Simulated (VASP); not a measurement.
# AlSiCN (an interface model) in VASP: notebook

The runs below take AlSiCN (an interface model) through electrostatic potential, relaxation of cell and atoms, with PBE.

Program: VASP 6.6.1. These are calculated values, not measurements. Logs are shortened: lines on timing, memory, paths and dates and some standing lists are left out, and cuts for length are marked.

### 1 The structure

The cell holds a interface, 16 atoms: a = 3.102 Å, b = 5.026 Å, c = 10.747 Å, α = 90.00°, β = 90.00°, γ = 90.00°.

### 2 Electrostatic potential, PBE

Contents of INCAR:

```
SYSTEM = AlSiCN
PREC = Accurate
ENCUT = 520
EDIFF = 1E-6
ISMEAR = 0
SIGMA = 0.05
LREAL = .FALSE.
LASPH = .TRUE.
NELM = 100
ALGO = Normal
ISIF = 2
LWAVE = .FALSE.
LCHARG = .TRUE.
GGA = PE
LVHAR = .TRUE.
KPAR = 8
```

Contents of KPOINTS:

```
Automatic mesh
0
G
  7 4 2
  0 0 0
```

Contents of POSCAR:

```
AlSiCN
1.0
    3.1022835425      0.0000000000      0.0000000000
    0.0000000000      5.0256993388      0.0000000000
    0.0000000000      0.0000000000     10.7469888022
Al N Si C
4 4 4 4
Direct
    0.0000000000      0.0000000000      0.1685223763
    0.5000000000      0.0000000000      0.4213059406
    0.5000000000      0.5000000000      0.0842611881
    0.0000000000      0.5000000000      0.3370447525
    0.0000000000      0.6220000000      0.1685223763
    0.5000000000      0.6220000000      0.4213059406
    0.5000000000      0.1220000000      0.0842611881
    0.0000000000      0.1220000000      0.3370447525
    0.0000000000      0.0000000000      0.6703780858
    0.5000000000      0.0000000000      0.9175945215
    0.5000000000      0.5000000000      0.5879726073
    0.0000000000      0.5000000000      0.8351890429
    0.0000000000      0.6220000000      0.6703780858
    0.5000000000      0.6220000000      0.9175945215
    0.5000000000      0.1220000000      0.5879726073
    0.0000000000      0.1220000000      0.8351890429
```

Potentials or basis: VASP PAW PBE potentials, release 64 (Al, N, Si, C).

Run with:

```
cat potpaw_PBE.64/Al/POTCAR potpaw_PBE.64/N/POTCAR potpaw_PBE.64/Si/POTCAR potpaw_PBE.64/C/POTCAR > POTCAR
mpirun -np 8 vasp_std > vasp.out
```

OUTCAR:

```text
SYSTEM = AlSiCN
   PREC = Accurate
   ENCUT = 520
   EDIFF = 1E-6
   ISMEAR = 0
   LREAL = .FALSE.
   LASPH = .TRUE.
   NELM = 100
   ISIF = 2
   GGA = PE

 ion  position               nearest neighbor table
   1  0.000  0.000  0.169-   7 1.90   7 1.90   5 1.90   8 1.91   3 3.09   3 3.09   3 3.09   3 3.09
                             4 3.10   4 3.10  10 3.11  10 3.11   2 3.13   2 3.13
   2  0.500  0.000  0.421-  15 1.89   8 1.90   8 1.90   6 1.90  11 3.09  11 3.09   4 3.09   4 3.09
                             4 3.09   4 3.09   9 3.09   9 3.09   1 3.13   1 3.13
   3  0.500  0.500  0.084-  14 1.89   5 1.90   5 1.90   7 1.90  10 3.09  10 3.09   1 3.09   1 3.09
                             1 3.09   1 3.09  12 3.09  12 3.09   4 3.13   4 3.13
   4  0.000  0.500  0.337-   6 1.90   6 1.90   8 1.90   5 1.91   2 3.09   2 3.09   2 3.09   2 3.09
                             1 3.10   1 3.10  11 3.11  11 3.11   3 3.13   3 3.13
   5  0.000  0.622  0.169-   3 1.90   3 1.90   1 1.90   4 1.91
   6  0.500  0.622  0.421-  11 1.89   4 1.90   4 1.90   2 1.90
   7  0.500  0.122  0.084-  10 1.89   1 1.90   1 1.90   3 1.90
   8  0.000  0.122  0.337-   2 1.90   2 1.90   4 1.90   1 1.91
   9  0.000  0.000  0.670-  16 1.87  15 1.89  15 1.89  13 1.90  12 3.07  12 3.07  10 3.08  10 3.08
                            11 3.08  11 3.08  11 3.08  11 3.08   2 3.09   2 3.09
  10  0.500  0.000  0.918-  16 1.89  16 1.89   7 1.89  14 1.90   9 3.08   9 3.08  12 3.08  12 3.08
                            12 3.08  12 3.08   3 3.09   3 3.09   1 3.11   1 3.11
  11  0.500  0.500  0.588-  13 1.89  13 1.89   6 1.89  15 1.90  12 3.08  12 3.08   9 3.08   9 3.08
                             9 3.08   9 3.08   2 3.09   2 3.09   4 3.11   4 3.11
  12  0.000  0.500  0.835-  13 1.87  14 1.89  14 1.89  16 1.90   9 3.07   9 3.07  11 3.08  11 3.08
                            10 3.08  10 3.08  10 3.08  10 3.08   3 3.09   3 3.09
  13  0.000  0.622  0.670-  12 1.87  11 1.89  11 1.89   9 1.90
  14  0.500  0.622  0.918-  12 1.89  12 1.89   3 1.89  10 1.90
  15  0.500  0.122  0.588-   9 1.89   9 1.89   2 1.89  11 1.90
  16  0.000  0.122  0.835-   9 1.87  10 1.89  10 1.89  12 1.90

  LATTYP: Found a simple orthorhombic cell.
 ALAT       =     3.1022835425
 B/A-ratio  =     1.6200000000
 C/A-ratio  =     3.4642187456

  Lattice vectors:

 A1 = (   3.1022835425,   0.0000000000,   0.0000000000)
 A2 = (   0.0000000000,   5.0256993388,   0.0000000000)
 A3 = (   0.0000000000,   0.0000000000,  10.7469888022)

Analysis of symmetry for initial positions (statically):
=====================================================================
 Subroutine PRICEL returns:
 Original cell was already a primitive cell.

 Routine SETGRP: Setting up the symmetry group for a
 simple orthorhombic supercell.

 Subroutine GETGRP returns: Found  4 space group operations
 (whereof  2 operations were pure point group operations)
 out of a pool of  8 trial point group operations.

The static configuration has the point symmetry C_1h.
 The point group associated with its full space group is C_2v.

Analysis of symmetry for dynamics (positions and initial velocities):
=====================================================================
 Subroutine PRICEL returns:
 Original cell was already a primitive cell.

 Routine SETGRP: Setting up the symmetry group for a
 simple orthorhombic supercell.

 Subroutine GETGRP returns: Found  4 space group operations
 (whereof  2 operations were pure point group operations)
 out of a pool of  8 trial point group operations.

The dynamic configuration has the point symmetry C_1h.
 The point group associated with its full space group is C_2v.

 Subroutine INISYM returns: Found  4 space group operations
 (whereof  2 operations are pure point group operations),
 and found     1 'primitive' translations

----------------------------------------------------------------------------------------

                                     Primitive cell

  volume of cell :     167.5579

  direct lattice vectors                    reciprocal lattice vectors
     3.102283542  0.000000000  0.000000000     0.322343199  0.000000000  0.000000000
     0.000000000  5.025699339  0.000000000     0.000000000  0.198977283  0.000000000
     0.000000000  0.000000000 10.746988802     0.000000000  0.000000000  0.093049320

  length of vectors
     3.102283542  5.025699339 10.746988802     0.322343199  0.198977283  0.093049320

  position of ions in fractional coordinates (direct lattice)
     0.000000000  0.000000000  0.168522376
     0.500000000  0.000000000  0.421305941
     0.500000000  0.500000000  0.084261188
[... 42 lines left out ...]

  Cartesian coordinates                     Fractional coordinates (reciprocal lattice)
     0.046049028  0.000000000  0.000000000     0.142857143  0.000000000  0.000000000
     0.000000000  0.049744321  0.000000000     0.000000000  0.250000000  0.000000000
     0.000000000  0.000000000  0.046524660     0.000000000  0.000000000  0.500000000

  Length of vectors
     0.046049028  0.049744321  0.046524660

  Shift w.r.t. Gamma in fractional coordinates (k-lattice)
     0.000000000  0.000000000  0.000000000

 Subroutine IBZKPT returns following result:
 ===========================================

 Found     24 irreducible k-points:

 Following reciprocal coordinates:
            Coordinates               Weight
  0.000000  0.000000  0.000000      1.000000
  0.142857  0.000000  0.000000      2.000000
  0.285714  0.000000  0.000000      2.000000
  0.428571  0.000000  0.000000      2.000000
  0.000000  0.250000  0.000000      2.000000
  0.142857  0.250000  0.000000      4.000000
[... 16 lines left out ...]
  0.285714  0.500000  0.500000      2.000000
  0.428571  0.500000  0.500000      2.000000
   k-points           NKPTS =     24   k-points in BZ     NKDIM =     24   number of bands    NBANDS=     41
   number of dos      NEDOS =    301   number of ions     NIONS =     16
   total plane-waves  NPLWV =  76800
   dimension x,y,z NGX =    24 NGY =   40 NGZ =   80
   dimension x,y,z NGXF=    48 NGYF=   80 NGZF=  160
   ions per type =               4   4   4   4
   NGX,Y,Z   is equivalent  to a cutoff of  12.86, 13.23, 12.38 a.u.
   NGXF,Y,Z  is equivalent  to a cutoff of  25.72, 26.46, 24.75 a.u.
 SYSTEM =  AlSiCN
   PREC   = accura    normal or accurate (medium, high low for compatibility)
   ISTART =      0    job   : 0-new  1-cont  2-samecut
   ICHARG =      2    charge: 1-file 2-atom 10-const
   ISPIN  =      1    spin polarized calculation?
   LNONCOLLINEAR =      F non collinear calculations
   LSORBIT =      F    spin-orbit coupling
   LASPH  =      T    aspherical Exc in radial PAW
   ENCUT  =  520.0 eV  38.22 Ry    6.18 a.u.   5.77  9.34 19.98*2*pi/ulx,y,z
   NELM   =    100;   NELMIN=  2; NELMDL= -5     # of ELM steps
   EDIFF  = 0.1E-05   stopping-criterion for ELM
   LREAL  =      F    real-space projection
   EDIFFG = 0.1E-04   stopping-criterion for IOM
   NSW    =      0    number of steps for IOM
   IBRION =     -1    ionic relax: 0-MD 1-quasi-New 2-CG
   NFREE  =      0    steps in history (QN), initial steepest desc. (CG)
   ISIF   =      2    stress and relaxation
   ISYM   =      2    0-nonsym 1-usesym 2-fastsym
   POTIM  = 0.5000    time-step for ionic-motion
   TEBEG  =    0.0;   TEEND  =   0.0 temperature during run
   PSTRESS=    0.0 pullay stress
   NELECT =      64.0000    total number of electrons
   NUPDOWN=      -1.0000    fix difference up-down
   EMIN   =  10.00;   EMAX   =-10.00  energy-range for DOS
   EFERMI =   0.00;   METHOD = LEGACY
   ISMEAR =     0;   SIGMA  =   0.05  broadening in eV -4-tet -1-fermi 0-gaus
   EFERMI_NEDOS =   21; number of points for ismear=-14 and -15
   IALGO  =     38    algorithm
   IMIX   =      4    mixing-type and parameters
     AMIX     =   0.40;   BMIX     =  1.00
     AMIX_MAG =   1.60;   BMIX_MAG =  1.00
  volume/ion in A,a.u.               =      10.47        70.67
  Fermi-wavevector in a.u.,A,eV,Ry     =   1.187809  2.244633 19.196322  1.410890
  Thomas-Fermi vector in A             =   2.323952
   LORBIT       =      0    0 simple, 1 ext, 2 COOP (PROOUT), +10 PAW based schemes
   GGA     = PE    functional components
   LHFCALC =     F    Hartree Fock is set to
   AEXX    =    0.0000 exact exchange contribution
   IVDW    =     0    specifies the selected vdW correction
   LEPSILON=     F    determine dielectric tensor
   LRPA    =     F    only Hartree local field effects (RPA)
 non-spin polarized calculation
 Gauss-broadening in eV      SIGMA  =   0.05
  energy-cutoff  :      520.00
  volume of cell :      167.56
 maximum number of plane-waves:      4540
 NGX is ok and might be reduce to    24
   NGX = 11   NGY = 19   NGZ = 39

 number of electron      63.9999998 magnetization

 Free energy of the ion-electron system (eV)
  ---------------------------------------------------
  ext. energy  EPLUGINS =         0.00000000
  ---------------------------------------------------
  free energy    TOTEN  =      -118.99241378 eV

  energy without entropy =     -118.99241378  energy(sigma->0) =     -118.99241378

 E-fermi :   7.8983     XC(G=0): -11.0993

 val. band max:        7.6371386076   @ k =   0.0000   0.0000   0.5000
 cond. band min:      10.6655535825   @ k =   0.2857   0.0000   0.0000
 fundamental gap:      3.0284149749
 Fermi energy:         7.8983484116

 k-point     1 :       0.0000    0.0000    0.0000
  band No.  band energies     occupation
      1      -8.6403      2.00000
      2      -8.0049      2.00000
      3      -7.0844      2.00000
      4      -6.4910      2.00000
      5      -6.3036      2.00000
      6      -5.0478      2.00000
[... 1045 lines left out ...]
     40      12.4592      0.00000
     41      13.9078      0.00000

------------------------ aborting loop because EDIFF is reached ----------------------------------------

  FORCE on cell =-STRESS in cart. coord.  units (eV):
  Direction    XX          YY          ZZ          XY          YZ          ZX
  --------------------------------------------------------------------------------------
  -------------------------------------------------------------------------------------
  Total        1.1988460      3.0338398      2.5745172      0.0000000      0.0000000      0.0000000
  in kB       11.4632877     29.0093793     24.6173665      0.0000000      0.0000000      0.0000000
  external PRESSURE =      21.6966778 kB  Pullay stress =       0.0000000 kB

 VOLUME and BASIS-vectors are now :
 -----------------------------------------------------------------------------
  energy-cutoff  :      520.00
  volume of cell :      167.56
      direct lattice vectors                 reciprocal lattice vectors
     3.102283542  0.000000000  0.000000000     0.322343199  0.000000000  0.000000000
     0.000000000  5.025699339  0.000000000     0.000000000  0.198977283  0.000000000
     0.000000000  0.000000000 10.746988802     0.000000000  0.000000000  0.093049320

 POSITION                                       TOTAL-FORCE (eV/Angst)
 -----------------------------------------------------------------------------------
      0.00000      0.00000      1.81111         0.000000     -0.110474      0.312467
      1.55114      0.00000      4.52777         0.000000      0.112896     -0.824479
      1.55114      2.51285      0.90555         0.000000      0.112896      0.824479
      0.00000      2.51285      3.62222         0.000000     -0.110474     -0.312467
      0.00000      3.12598      1.81111         0.000000     -0.173631      0.752108
      1.55114      3.12598      4.52777         0.000000     -0.654585      1.043959
[... 8 lines left out ...]
      1.55114      0.61314      6.31894         0.000000      0.744768      1.392201
      0.00000      0.61314      8.97577         0.000000      0.227268      0.903631
 -----------------------------------------------------------------------------------
    total drift:                                0.000000     -0.003129     -0.000005

  FREE ENERGIE OF THE ION-ELECTRON SYSTEM (eV)
  ---------------------------------------------------
  free  energy   TOTEN  =      -118.9924137789 eV

  energy  without entropy=     -118.9924137789  energy(sigma->0) =     -118.99241378
```

It took 34 s on 8 MPI ranks of Intel Xeon Platinum 8488C (Sapphire Rapids), shared host; peak memory 0.37 GiB.

Results:

```yaml
Free_energy: -118.9924 eV
Pressure: 2.2 GPa
Largest_force: 1.579 eV/Å
Band_gap_on_the_k_mesh: 3.03 eV, indirect (least direct gap 3.27 eV)
```

Forces on the atoms (eV/Å):
```
Al   0.000 -0.110  0.312
Al   0.000  0.113 -0.824
Al   0.000  0.113  0.824
Al   0.000 -0.110 -0.312
N    0.000 -0.174  0.752
N    0.000 -0.655  1.044
N    0.000 -0.655 -1.044
N    0.000 -0.174 -0.752
Si   0.000  0.164 -0.502
Si   0.000 -0.311  0.501
Si   0.000 -0.311 -0.501
Si   0.000  0.164  0.502
C    0.000  0.227 -0.904
C    0.000  0.745 -1.392
C    0.000  0.745  1.392
C    0.000  0.227  0.904
```

(Part 1 of 2 ends here.)
